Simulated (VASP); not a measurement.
Input:

```
CELL_PARAMETERS angstrom
      0.00000     2.87431     2.87431
      2.87431     0.00000     2.87431
      2.87431     2.87431     0.00000
ATOMIC_POSITIONS crystal
  Ge 0.00000 0.00000 0.00000
  Ge 0.25000 0.25000 0.25000
```

Level of theory: PBE GGA, VASP's PBE PAW potentials (set 64) (plane waves; VASP). Settings: 480 eV cut-off, 10×10×10 Γ-centred mesh, first-order Methfessel-Paxton smearing of 0.10 eV, potentials Ge_d.

Each row applies one change to this cell, which was relaxed at other settings and keeps the small stress of the first row; at a fixed cut-off the stress holds a Pulay part, so it need not integrate to ΔE exactly. Stress is in GPa, positive when the cell is compressed.

```json
[
 {"change": "none", "ΔE (meV/atom)": "0.0", "σxx": "0.22", "σyy": "0.22", "σzz": "0.22", "largest shear component, with its sign (GPa)": "0.00", "largest force (eV/Å)": "0.000"},
 {"change": "atom 1 (Ge) moved by -0.050 Å along z", "ΔE (meV/atom)": "6.3", "σxx": "0.35", "σyy": "0.35", "σzz": "0.30", "largest shear component, with its sign (GPa)": "-1.32", "largest force (eV/Å)": "0.499"},
 {"change": "uniaxial strain of -4.0 % along y", "ΔE (meV/atom)": "[?]", "σxx": "[?]", "σyy": "[?]", "σzz": "[?]", "largest shear component, with its sign (GPa)": "[?]", "largest force (eV/Å)": "[?]"},
 {"change": "isotropic strain of +3.0 %", "ΔE (meV/atom)": "[?]", "σxx": "[?]", "σyy": "[?]", "σzz": "[?]", "largest shear component, with its sign (GPa)": "[?]", "largest force (eV/Å)": "[?]"},
 {"change": "atom 1 (Ge) moved by -0.050 Å along y", "ΔE (meV/atom)": "6.3", "σxx": "0.35", "σyy": "0.30", "σzz": "0.35", "largest shear component, with its sign (GPa)": "-1.32", "largest force (eV/Å)": "0.499"}
]
```

**Question.** Fill in the missing entries.

**Answer.** 
- uniaxial strain of -4.0 % along y, ΔE (meV/atom): 15.2
- uniaxial strain of -4.0 % along y, σxx: 2.03
- uniaxial strain of -4.0 % along y, σyy: 4.70
- uniaxial strain of -4.0 % along y, σzz: 2.03
- uniaxial strain of -4.0 % along y, largest shear component, with its sign (GPa): 0.00
- uniaxial strain of -4.0 % along y, largest force (eV/Å): 0.000
- isotropic strain of +3.0 %, ΔE (meV/atom): 27.4
- isotropic strain of +3.0 %, σxx: -4.08
- isotropic strain of +3.0 %, σyy: -4.08
- isotropic strain of +3.0 %, σzz: -4.08
- isotropic strain of +3.0 %, largest shear component, with its sign (GPa): 0.00
- isotropic strain of +3.0 %, largest force (eV/Å): 0.000

Failed runs are left out, and for metals the shear rows, which the mesh's noise covers.

The compound is Ge in the diamond structure.
